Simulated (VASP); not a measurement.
# Cd4TeSe3 (P1) in VASP: relaxation of volume and atoms at fixed shape with PBEsol

Aim: the relaxation of volume and atoms at fixed shape of Cd4TeSe3 with PBEsol.

Program: VASP 6.6.1. These are calculated values, not measurements. Logs are shortened: lines on timing, memory, paths and dates and some standing lists are left out, and cuts for length are marked.

### Step 1. The cell of the first run

The typed cell holds 64 atoms: a = 12.365 Å, b = 12.365 Å, c = 12.365 Å, α = 90.00°, β = 90.00°, γ = 90.00°.

### Step 2. Relaxation of volume and atoms at fixed shape, PBEsol

INCAR

```
SYSTEM = Cd4TeSe3
PREC = Accurate ; ENCUT = 500
EDIFF = 1E-7 ; ISMEAR = -1
SIGMA = 0.05 ; LREAL = Auto
LASPH = .True. ; NELM = 120
ALGO = Normal ; ISIF = 8
LWAVE = .False. ; LCHARG = .False.
GGA = PS ; IBRION = 2
NSW = 100 ; EDIFFG = -0.03
ISYM = -1 ; GGA_COMPAT = .False.
NELMIN = 4 ; KPAR = 1
```

KPOINTS

```
explicit points
1
Reciprocal
  0.25000000   0.25000000   0.25000000 1
```

POSCAR

```
Cd4TeSe3
1.0
   12.3646380000      0.0000000000      0.0000000000
    0.0000000000     12.3646380000      0.0000000000
    0.0000000000      0.0000000000     12.3646380000
Cd Te Se
32 8 24
Direct
    0.0019790000      0.0015580000      0.0009120000
    0.9995380000      0.0019180000      0.4977750000
    0.9991390000      0.4979790000      0.9982350000
    0.9987440000      0.5015050000      0.4994420000
    0.4997760000      0.0035820000      0.0003490000
    0.5008180000      0.9984860000      0.5002130000
    0.5005100000      0.5006690000      0.9974900000
    0.4987190000      0.4992230000      0.5011820000
    0.2481580000      0.2502700000      0.9992460000
    0.2484250000      0.2506730000      0.4995110000
    0.2506440000      0.7501600000      0.0026450000
    0.2500570000      0.7504910000      0.4999090000
    0.7502680000      0.2490920000      0.9997570000
    0.7510890000      0.2547310000      0.5009510000
    0.7480560000      0.7533510000      0.9991390000
    0.7495960000      0.7482040000      0.4977540000
    0.2513860000      0.0006390000      0.2526920000
    0.2533560000      0.0021130000      0.7519900000
    0.2478230000      0.5003040000      0.2495750000
    0.2495970000      0.5011160000      0.7482630000
    0.7502220000      0.9985150000      0.2519820000
    0.7494090000      0.9983350000      0.7508020000
    0.7526530000      0.5012380000      0.2512020000
    0.7481760000      0.5011080000      0.7492470000
    0.9982080000      0.2484070000      0.2472140000
    0.9975800000      0.2496010000      0.7496550000
    0.0006150000      0.7504810000      0.2492180000
    0.0030730000      0.7518950000      0.7523160000
    0.5010700000      0.2532000000      0.2497340000
    0.5007640000      0.2494680000      0.7524850000
    0.5015450000      0.7514990000      0.2512780000
    0.4996820000      0.7497570000      0.7499980000
    0.1262260000      0.1237820000      0.1267100000
    0.1269570000      0.1274020000      0.6253720000
    0.1225530000      0.6231760000      0.6260040000
    0.6228950000      0.1264240000      0.1259180000
    0.3764900000      0.3757650000      0.6263430000
    0.3717000000      0.8756530000      0.1258120000
    0.3765360000      0.8783510000      0.6274830000
    0.3776150000      0.1260910000      0.8763700000
    0.1244850000      0.6254850000      0.1243370000
    0.6274200000      0.1236610000      0.6272850000
    0.6253010000      0.6253960000      0.1242740000
    0.6259730000      0.6232630000      0.6246580000
    0.3743140000      0.3735650000      0.1243440000
    0.8764010000      0.3736480000      0.1252190000
    0.8747590000      0.3783670000      0.6249880000
    0.8735270000      0.8746680000      0.1237200000
    0.8743580000      0.8737250000      0.6237060000
    0.3720200000      0.1252380000      0.3752930000
    0.3789250000      0.6262460000      0.3753140000
    0.3745940000      0.6233640000      0.8747780000
    0.8789630000      0.1237300000      0.3727300000
    0.8734760000      0.1252910000      0.8776960000
    0.8733500000      0.6255880000      0.3765950000
    0.8756050000      0.6264730000      0.8727230000
    0.1263470000      0.3788940000      0.3728340000
    0.1229990000      0.3742640000      0.8744370000
    0.1248620000      0.8768670000      0.3737380000
    0.1253890000      0.8771630000      0.8749830000
    0.6225690000      0.3774590000      0.3750560000
    0.6249110000      0.3765120000      0.8755960000
    0.6259710000      0.8764760000      0.3743930000
    0.6268530000      0.8731120000      0.8775190000
```

Potentials or basis: VASP PAW PBE potentials, release 64 (Cd, Te, Se).

Launch:

```sh
$ cat potpaw_PBE.64/Cd/POTCAR potpaw_PBE.64/Te/POTCAR potpaw_PBE.64/Se/POTCAR > POTCAR
$ mpirun -np 4 vasp_std > vasp.out
```

OUTCAR:

```text
SYSTEM = Cd4TeSe3
   PREC = Accurate
   ENCUT = 500
   EDIFF = 1E-7
   ISMEAR = -1
   LREAL = Auto
   LASPH = .True.
   NELM = 120
   ISIF = 8
   GGA = PS
   IBRION = 2
   NSW = 100
   EDIFFG = -0.03
   ISYM = -1
   NELMIN = 4

 ion  position               nearest neighbor table
   1  0.002  0.002  0.001-  33 2.66  60 2.67  54 2.68  48 2.70
   2  1.000  0.002  0.498-  53 2.62  59 2.67  49 2.71  34 2.72
   3  0.999  0.498  0.998-  58 2.65  46 2.67  56 2.70  41 2.71
   4  0.999  0.502  0.499-  35 2.66  55 2.66  47 2.66  57 2.69
   5  0.500  0.004  0.000-  40 2.63  36 2.65  64 2.72  38 2.72
   6  0.501  0.998  0.500-  39 2.65  63 2.66  42 2.70  50 2.72
[... 56 lines left out ...]
  63  0.626  0.876  0.374-  21 2.63  31 2.66   6 2.66  16 2.68
  64  0.627  0.873  0.878-  15 2.59  22 2.67  32 2.70   5 2.72

IMPORTANT INFORMATION: All symmetrisations will be switched off!
NOSYMM: (Re-)initialisation of all symmetry stuff for point group C_1.

----------------------------------------------------------------------------------------

                                     Primitive cell

  volume of cell :    1890.3587

  direct lattice vectors                    reciprocal lattice vectors
    12.364638000  0.000000000  0.000000000     0.080875801  0.000000000  0.000000000
     0.000000000 12.364638000  0.000000000     0.000000000  0.080875801  0.000000000
     0.000000000  0.000000000 12.364638000     0.000000000  0.000000000  0.080875801

  length of vectors
    12.364638000 12.364638000 12.364638000     0.080875801  0.080875801  0.080875801

  position of ions in fractional coordinates (direct lattice)
     0.001979000  0.001558000  0.000912000
     0.999538000  0.001918000  0.497775000
     0.999139000  0.497979000  0.998235000
     0.998744000  0.501505000  0.499442000
     0.499776000  0.003582000  0.000349000
     0.500818000  0.998486000  0.500213000
[... 56 lines left out ...]
     0.625971000  0.876476000  0.374393000
     0.626853000  0.873112000  0.877519000

  ion indices of the primitive-cell ions
   primitive index   ion index
                 1           1
                 2           2
                 3           3
                 4           4
                 5           5
                 6           6
[... 56 lines left out ...]
                63          63
                64          64

----------------------------------------------------------------------------------------

 KPOINTS: explicit points

Read explicit list of k-points.

 Found      1 k-points:

 Following reciprocal coordinates:
            Coordinates               Weight
  0.250000  0.250000  0.250000      1.000000
   k-points           NKPTS =      1   k-points in BZ     NKDIM =      1   number of bands    NBANDS=    348
   number of dos      NEDOS =    301   number of ions     NIONS =     64
   total plane-waves  NPLWV = 729000
   dimension x,y,z NGX =    90 NGY =   90 NGZ =   90
   dimension x,y,z NGXF=   180 NGYF=  180 NGZF=  180
   ions per type =              32   8  24
   NGX,Y,Z   is equivalent  to a cutoff of  12.10, 12.10, 12.10 a.u.
   NGXF,Y,Z  is equivalent  to a cutoff of  24.20, 24.20, 24.20 a.u.
 SYSTEM =  Cd4TeSe3
   PREC   = accura    normal or accurate (medium, high low for compatibility)
   ISTART =      0    job   : 0-new  1-cont  2-samecut
   ICHARG =      2    charge: 1-file 2-atom 10-const
   ISPIN  =      1    spin polarized calculation?
   LNONCOLLINEAR =      F non collinear calculations
   LSORBIT =      F    spin-orbit coupling
   LASPH  =      T    aspherical Exc in radial PAW
   ENCUT  =  500.0 eV  36.75 Ry    6.06 a.u.  22.54 22.54 22.54*2*pi/ulx,y,z
   NELM   =    120;   NELMIN=  4; NELMDL= -5     # of ELM steps
   EDIFF  = 0.1E-06   stopping-criterion for ELM
   LREAL  =      T    real-space projection
   EDIFFG = -.3E-01   stopping-criterion for IOM
   NSW    =    100    number of steps for IOM
   IBRION =      2    ionic relax: 0-MD 1-quasi-New 2-CG
   NFREE  =      1    steps in history (QN), initial steepest desc. (CG)
   ISIF   =      8    stress and relaxation
   ISYM   =     -1    0-nonsym 1-usesym 2-fastsym
   POTIM  = 0.5000    time-step for ionic-motion
   TEBEG  =    0.0;   TEEND  =   0.0 temperature during run
   PSTRESS=    0.0 pullay stress
   NELECT =     576.0000    total number of electrons
   NUPDOWN=      -1.0000    fix difference up-down
   EMIN   =  10.00;   EMAX   =-10.00  energy-range for DOS
   EFERMI =   0.00;   METHOD = LEGACY
   ISMEAR =    -1;   SIGMA  =   0.05  broadening in eV -4-tet -1-fermi 0-gaus
   EFERMI_NEDOS =   21; number of points for ismear=-14 and -15
   IALGO  =     38    algorithm
   IMIX   =      4    mixing-type and parameters
     AMIX     =   0.40;   BMIX     =  1.00
     AMIX_MAG =   1.60;   BMIX_MAG =  1.00
  volume/ion in A,a.u.               =      29.54       199.32
  Fermi-wavevector in a.u.,A,eV,Ry     =   1.101626  2.081772 16.511762  1.213580
  Thomas-Fermi vector in A             =   2.238056
   LORBIT       =      0    0 simple, 1 ext, 2 COOP (PROOUT), +10 PAW based schemes
   GGA     = PS    functional components
   LHFCALC =     F    Hartree Fock is set to
   AEXX    =    0.0000 exact exchange contribution
   IVDW    =     0    specifies the selected vdW correction
   LEPSILON=     F    determine dielectric tensor
   LRPA    =     F    only Hartree local field effects (RPA)
 conjugate gradient relaxation of ions
 non-spin polarized calculation
  energy-cutoff  :      500.00
  volume of cell :     1890.36
 maximum number of plane-waves:     48002
 NGX is ok and might be reduce to    90
   NGX = 45   NGY = 45   NGZ = 45

--------------------------------------- Ionic step        1  -------------------------------------------

 number of electron     575.9999958 magnetization

 Free energy of the ion-electron system (eV)
  ---------------------------------------------------
  ext. energy  EPLUGINS =         0.00000000
  ---------------------------------------------------
  free energy    TOTEN  =      -190.02792053 eV

  energy without entropy =     -190.02792016  energy(sigma->0) =     -190.02792035

------------------------ aborting loop because EDIFF is reached ----------------------------------------

  FORCE on cell =-STRESS in cart. coord.  units (eV):
  Direction    XX          YY          ZZ          XY          YZ          ZX
  --------------------------------------------------------------------------------------
  -------------------------------------------------------------------------------------
  Total        8.2226795      8.1413154      8.2917287     -3.0383801     -2.7854664     -2.5200260
  in kB        6.9691486      6.9001884      7.0276714     -2.5751852     -2.3608277     -2.1358532
  external PRESSURE =       6.9656695 kB  Pullay stress =       0.0000000 kB
[... 275 lines left out ...]
  FREE ENERGIE OF THE ION-ELECTRON SYSTEM (eV)
  ---------------------------------------------------
  free  energy   TOTEN  =      -191.0950546930 eV

  energy  without entropy=     -191.0950534332  energy(sigma->0) =     -191.09505406

[... ionic steps 4 to 11 ...]

--------------------------------------- Ionic step       12  -------------------------------------------

 number of electron     576.0000003 magnetization

------------------------ aborting loop because EDIFF is reached ----------------------------------------

  FORCE on cell =-STRESS in cart. coord.  units (eV):
  Direction    XX          YY          ZZ          XY          YZ          ZX
  --------------------------------------------------------------------------------------
  -------------------------------------------------------------------------------------
  Total        0.1351752      0.2570001      0.3208986     -2.0333533     -2.0327579     -1.9822576
  in kB        0.1139463      0.2166390      0.2705023     -1.7140209     -1.7135190     -1.6709496
  external PRESSURE =       0.2003625 kB  Pullay stress =       0.0000000 kB
[... 181 lines left out ...]
  energy  without entropy=     -191.7136469404  energy(sigma->0) =     -191.71364747

--------------------------------------- Ionic step       14  -------------------------------------------

 number of electron     576.0000001 magnetization

 Free energy of the ion-electron system (eV)
  ---------------------------------------------------
  ext. energy  EPLUGINS =         0.00000000
  ---------------------------------------------------
  free energy    TOTEN  =      -191.71508467 eV

  energy without entropy =     -191.71508360  energy(sigma->0) =     -191.71508414

 E-fermi :   1.8953     XC(G=0):  -8.9967

 val. band max:        1.1336454374   @ k =   0.2500   0.2500   0.2500
 cond. band min:       2.6414879956   @ k =   0.2500   0.2500   0.2500
 fundamental gap:      1.5078425581
 Fermi energy:         1.8953132621

 k-point     1 :       0.2500    0.2500    0.2500
  band No.  band energies     occupation
      1     -11.3728      2.00000
      2     -11.2922      2.00000
      3     -11.2659      2.00000
      4     -11.2403      2.00000
      5     -11.2032      2.00000
      6     -11.1824      2.00000
[... 292 lines left out ...]
    299       4.1082      0.00000
    300       4.2991      0.00000
 [bands above 300 left out]

------------------------ aborting loop because EDIFF is reached ----------------------------------------

  FORCE on cell =-STRESS in cart. coord.  units (eV):
  Direction    XX          YY          ZZ          XY          YZ          ZX
  --------------------------------------------------------------------------------------
  -------------------------------------------------------------------------------------
  Total       -0.1099926      0.0171356      0.0791819     -2.0255838     -2.0049143     -1.9833613
  in kB       -0.0926793      0.0144384      0.0667184     -1.7067498     -1.6893337     -1.6711733
  external PRESSURE =      -0.0038408 kB  Pullay stress =       0.0000000 kB
[... 79 lines left out ...]
  FREE ENERGIE OF THE ION-ELECTRON SYSTEM (eV)
  ---------------------------------------------------
  free  energy   TOTEN  =      -191.7150846713 eV

  energy  without entropy=     -191.7150835998  energy(sigma->0) =     -191.71508414

 reached required accuracy - stopping structural energy minimisation
```

It took 44 min on 4 MPI ranks of AMD EPYC 9R14 (Zen 4), shared host; peak memory 0.62 GiB.

What came out:

* Free energy: -191.7151 eV
* Relaxed volume: 29.71 Å³/atom
* Relaxed cell: a = 12.389 Å, b = 12.389 Å, c = 12.389 Å, α = 90.00°, β = 90.00°, γ = 90.00°
* Space group after relaxing (to 0.1 Å): P1 (No. 1)
* Energy gained by relaxing: 26.4 meV/atom
* Ionic steps: 14
* Pressure after relaxing: 0.0 GPa
* Largest force after relaxing: 0.028 eV/Å
* Band gap on the k mesh: 1.51 eV

Forces on the atoms (eV/Å):
```
Cd  -0.006 -0.001 -0.004
Cd   0.009 -0.012 -0.009
Cd   0.003 -0.007  0.007
Cd  -0.001 -0.004  0.009
Cd   0.001 -0.005 -0.006
Cd  -0.010  0.006 -0.003
Cd   0.003 -0.003 -0.004
Cd   0.004  0.013  0.006
Cd   0.017 -0.006 -0.008
Cd   0.002 -0.006 -0.001
Cd   0.003  0.011 -0.011
Cd   0.003  0.000 -0.005
Cd   0.003  0.000  0.002
Cd   0.004  0.003  0.003
Cd  -0.008  0.013  0.012
Cd   0.004 -0.013  0.001
Cd   0.006  0.006 -0.003
Cd  -0.007 -0.007  0.016
Cd  -0.012 -0.008  0.014
Cd  -0.001  0.000  0.007
Cd  -0.002 -0.002 -0.012
Cd  -0.013  0.018 -0.001
Cd   0.001 -0.001 -0.004
Cd   0.002 -0.005 -0.014
Cd  -0.019 -0.001  0.001
Cd   0.021  0.018  0.005
Cd  -0.001  0.003  0.008
Cd   0.002 -0.007 -0.009
Cd  -0.002 -0.009 -0.013
Cd  -0.009 -0.004  0.000
Cd   0.006 -0.001  0.005
Cd  -0.012 -0.006  0.000
Te  -0.006  0.004 -0.006
Te   0.005 -0.002  0.005
Te   0.010  0.002  0.004
Te  -0.005 -0.003 -0.002
Te  -0.003  0.004 -0.004
Te   0.002  0.006 -0.005
Te   0.001  0.002 -0.004
Te  -0.013 -0.001 -0.008
Se   0.012  0.009  0.003
Se   0.001 -0.006 -0.003
Se  -0.009 -0.002  0.001
Se   0.003  0.007  0.006
Se   0.002 -0.003  0.009
Se   0.004 -0.003  0.001
Se  -0.001 -0.012 -0.002
Se   0.006  0.005 -0.001
Se  -0.004  0.010  0.004
Se  -0.011 -0.005  0.001
Se   0.006  0.001  0.001
Se   0.002  0.003  0.004
Se   0.005 -0.011  0.001
Se   0.011  0.004 -0.003
Se   0.000 -0.002  0.003
Se  -0.001  0.001 -0.002
Se   0.015  0.003  0.005
Se   0.006 -0.003  0.009
Se   0.004  0.009 -0.004
Se  -0.015  0.001  0.002
Se  -0.012 -0.006 -0.006
Se  -0.004  0.004 -0.004
Se  -0.005  0.008  0.007
Se   0.008 -0.005 -0.004
```

Step by step:
```
step  energy change (eV)  largest force (eV/Å)  pressure (GPa)  volume (Å³)
   1              0.0000                1.1310            0.70      1890.36
   2             -0.8656                0.6832           -0.40      1925.71
   3             -1.0671                0.3896           -1.12      1953.24
   4             -1.4621                0.4569            0.04      1902.82
   5             -1.4723                0.4937            0.28      1893.16
   6             -1.5834                0.3074            0.14      1897.55
   7             -1.6371                0.1853           -0.04      1903.27
   8             -1.6652                0.1118            0.01      1901.25
   9             -1.6759                0.1115            0.07      1898.82
  10             -1.6816                0.0653           -0.08      1904.55
  11             -1.6817                0.0614           -0.09      1905.07
  12             -1.6857                0.0401            0.02      1900.67
  13             -1.6857                0.0406            0.03      1900.42
  14             -1.6872                0.0281            0.00      1901.48
```

Final structure:
```
CELL_PARAMETERS angstrom
12.38883 0.00000 0.00000
0.00000 12.38883 0.00000
0.00000 0.00000 12.38883
ATOMIC_POSITIONS crystal
Cd 0.99238 0.99611 0.99703
Cd 0.99189 0.99398 0.49533
Cd 0.99675 0.50320 0.00136
Cd 0.99210 0.49574 0.49419
Cd 0.50884 0.99274 0.99678
Cd 0.50926 0.00682 0.49533
Cd 0.50263 0.50059 0.00189
Cd 0.50781 0.50784 0.49476
Cd 0.24866 0.26393 0.00272
Cd 0.24780 0.25350 0.48922
Cd 0.24328 0.74250 0.99693
Cd 0.25067 0.74866 0.48837
Cd 0.75655 0.25725 0.99603
Cd 0.75045 0.25250 0.49913
Cd 0.75071 0.74794 0.00215
Cd 0.75160 0.74873 0.50106
Cd 0.25045 0.00041 0.26206
Cd 0.24370 0.99473 0.75589
Cd 0.24883 0.50346 0.24876
Cd 0.24959 0.50036 0.76028
Cd 0.75765 0.99395 0.25561
Cd 0.75100 0.99915 0.74910
Cd 0.75054 0.50110 0.24906
Cd 0.75173 0.50313 0.74998
Cd 0.99101 0.25646 0.25472
Cd 0.99150 0.25684 0.75470
Cd 0.99913 0.74782 0.24809
Cd 0.99103 0.75537 0.75456
Cd 0.49572 0.25955 0.25464
Cd 0.51688 0.25146 0.74827
Cd 0.51004 0.74375 0.25520
Cd 0.50695 0.74209 0.75540
Te 0.12122 0.12640 0.12716
Te 0.11902 0.12626 0.62313
Te 0.12053 0.62530 0.62457
Te 0.62924 0.12798 0.12856
Te 0.37874 0.37734 0.62324
Te 0.37487 0.86917 0.12766
Te 0.37958 0.87345 0.62341
Te 0.37784 0.12890 0.87593
Se 0.12144 0.62294 0.12508
Se 0.63277 0.12494 0.62266
Se 0.62782 0.62292 0.12446
Se 0.62926 0.62499 0.62464
Se 0.37529 0.38203 0.12679
Se 0.87417 0.37953 0.12487
Se 0.87055 0.37683 0.62447
Se 0.87435 0.87089 0.12506
Se 0.87099 0.87423 0.62439
Se 0.37809 0.12790 0.37557
Se 0.37716 0.62303 0.37087
Se 0.37706 0.62320 0.87885
Se 0.87267 0.12622 0.37672
Se 0.87191 0.12454 0.87369
Se 0.87256 0.62569 0.37247
Se 0.87272 0.62544 0.87664
Se 0.12173 0.37890 0.37020
Se 0.11864 0.37882 0.87770
Se 0.11970 0.87241 0.37313
Se 0.11931 0.87127 0.87802
Se 0.62805 0.37807 0.37448
Se 0.62963 0.38030 0.87565
Se 0.62951 0.87287 0.37676
Se 0.63144 0.87025 0.87296
```

Caveat: the PAW data sets were made with another functional, which shifts forces and pressure a little; spin-orbit coupling is left out, which moves the levels of the heavy elements; a shifted mesh leaves out Γ, where band edges can lie. A k mesh can miss the band edges.
